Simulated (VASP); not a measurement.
These are PBE GGA, VASP's PBE PAW potentials (set 64) (plane waves; VASP) values and carry that method's errors.

The input files of a VASP run:

### KPOINTS
```
Automatic mesh
0
Gamma
7 7 7
0 0 0
```

### POSCAR
```
Ge
2.8661570
  0.0000000000   1.0000000000   0.9576708464
  0.9583002606   0.0000000000   0.9576708464
  0.9583002606   1.0000000000   0.0000000000
Ge
2
Cart
  0.0000000000   0.0000000000   0.0000000000
  0.4916866143   0.5000000000   0.4788354232
```

INCAR:
```
ALGO=Normal
EDIFF=1E-6
ENCUT=400
GGA=PE
ISIF=2
ISMEAR=0
LASPH=.TRUE.
LCHARG=.FALSE.
LMAXMIX=4
LREAL=.FALSE.
LWAVE=.FALSE.
NELM=100
PREC=Accurate
SIGMA=0.05
SYSTEM=Ge
```

POTCAR, in this order: Ge_d (PBE.64 set). Program: vasp_std.

The run wrote:

OSZICAR:
```
       N       E                     dE             d eps       ncg     rms          rms(c)
DAV:   1     0.147816532975E+03    0.14782E+03   -0.13455E+04  3718   0.378E+03
DAV:   2     0.937333098710E+01   -0.13844E+03   -0.13609E+03  3612   0.479E+02
DAV:   3    -0.847820293684E+01   -0.17852E+02   -0.17730E+02  3902   0.136E+02
DAV:   4    -0.899206728958E+01   -0.51386E+00   -0.51283E+00  4194   0.270E+01
DAV:   5    -0.900005123473E+01   -0.79839E-02   -0.79833E-02  4086   0.341E+00    0.343E+00
DAV:   6    -0.893411031882E+01    0.65941E-01   -0.25781E-02  3838   0.155E+00    0.205E+00
DAV:   7    -0.889563066556E+01    0.38480E-01   -0.67810E-02  3766   0.242E+00    0.163E-01
DAV:   8    -0.889743263862E+01   -0.18020E-02   -0.68591E-03  4036   0.118E+00    0.719E-02
DAV:   9    -0.889745169021E+01   -0.19052E-04   -0.23084E-04  4482   0.261E-01    0.174E-02
DAV:  10    -0.889746318749E+01   -0.11497E-04   -0.73274E-05  4578   0.155E-01    0.873E-03
DAV:  11    -0.889746375507E+01   -0.56758E-06   -0.93315E-06  4504   0.564E-02
   1 F= -.88974638E+01 E0= -.88973942E+01  d E =-.139122E-03
```

File OUTCAR:
```
------------------------ aborting loop because EDIFF is reached ----------------------------------------
  FORCE on cell =-STRESS in cart. coord.  units (eV):
  Direction    XX          YY          ZZ          XY          YZ          ZX
  --------------------------------------------------------------------------------------
  Total        2.1919975      1.2797792      2.2163786      0.0000000     -0.3954563      0.0000000
  in kB       81.2648681     47.4458071     82.1687619      0.0000000    -14.6609220      0.0000000
  external PRESSURE =      70.2931457 kB  Pullay stress =       0.0000000 kB
  volume of cell :       43.22
      direct lattice vectors                 reciprocal lattice vectors
     0.000000000  2.866157000  2.744835000    -0.182040669  0.174449620  0.182160312
     2.746639000  0.000000000  2.744835000     0.182040669 -0.174449620  0.182160312
     2.746639000  2.866157000  0.000000000     0.182040669  0.174449620 -0.182160312
 POSITION                                       TOTAL-FORCE (eV/Angst)
 -----------------------------------------------------------------------------------
      0.00000      0.00000      0.00000         0.456045      0.000000      0.000000
      1.40925      1.43308      1.37242        -0.456045      0.000000      0.000000
 -----------------------------------------------------------------------------------
    total drift:                                0.000017      0.000002      0.000002
  FREE ENERGIE OF THE ION-ELECTRON SYSTEM (eV)
  ---------------------------------------------------
  free  energy   TOTEN  =        -8.8974637551 eV

  energy  without entropy=       -8.8973246333  energy(sigma->0) =       -8.89739419
```
(Selected blocks of OUTCAR.)

The compound is Ge in the diamond structure. The cell was not relaxed at this level, atoms are displaced from their ideal sites.
